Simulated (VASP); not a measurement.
Calculation: PBE GGA, VASP's PBE PAW potentials (set 64) (plane waves; VASP).

VASP input:

File KPOINTS:
```
Automatic mesh
0
Gamma
8 8 8
0 0 0
```

### INCAR
```
ISPIN = 2   ! spin-polarised
SYSTEM = Ni3Fe
LASPH = T
NELM = 100   ! most electronic steps
LCHARG = F
MAGMOM = 2.9 0.6 0.6 0.6
LWAVE = F
ISIF = 2
EDIFF = 1E-7   ! SCF stop (eV)
ISMEAR = 1   ! Methfessel-Paxton
LREAL = F
PREC = Accurate
ENCUT = 480   ! plane-wave cut-off (eV)
SIGMA = 0.1
LMAXMIX = 4   ! l cut-off of mixed one-centre charges
GGA = PE
LORBIT = 10
ALGO = Normal
```

### POSCAR
```
Ni3Fe
1
    3.5402536811     0.0000000000     0.0000000000
    0.0000000000     3.6464612915     0.0000000000
    0.0000000000     0.0000000000     3.6464612915
Fe Ni
1 3
Direct
  0.0000000000   0.0000000000   0.0000000000
  0.0000000000   0.5000000000   0.5000000000
  0.5000000000   0.0000000000   0.5000000000
  0.5000000000   0.5000000000   0.0000000000
```

POTCAR, in this order: Fe Ni (PBE.64 set). Program: vasp_std.

Q: Predict the energy per atom (σ→0), cell moment, pressure, band gap (on the k-mesh).

A: 
The energy per atom (σ→0) is -6.227 eV/atom and the cell moment is 4.95 μB. The band gap (on the k-mesh) comes out as none (metal, semimetal or under 0.01 eV). The pressure comes out as -9.29 GPa.

**OSZICAR**
```
...
DAV:  14    -0.249073780554E+02   -0.24839E-03   -0.25691E-03 10600   0.910E-01    0.959E-02
DAV:  15    -0.249074422702E+02   -0.64215E-04   -0.34821E-04 10011   0.247E-01    0.113E-01
DAV:  16    -0.249074264479E+02    0.15822E-04   -0.96889E-05  9047   0.262E-01    0.269E-02
DAV:  17    -0.249074265733E+02   -0.12536E-06   -0.13447E-05 10766   0.637E-02    0.309E-02
DAV:  18    -0.249074259555E+02    0.61772E-06   -0.62070E-06  9622   0.692E-02    0.359E-03
DAV:  19    -0.249074258249E+02    0.13061E-06   -0.13539E-06  6787   0.106E-02    0.122E-03
DAV:  20    -0.249074258368E+02   -0.11834E-07   -0.39388E-08  4082   0.302E-03
   1 F= -.24907426E+02 E0= -.24906968E+02  d E =-.137448E-02  mag=     4.9459
```

The compound is Ni3Fe in the L1_2 structure. This cell was strained or had an atom moved on purpose.
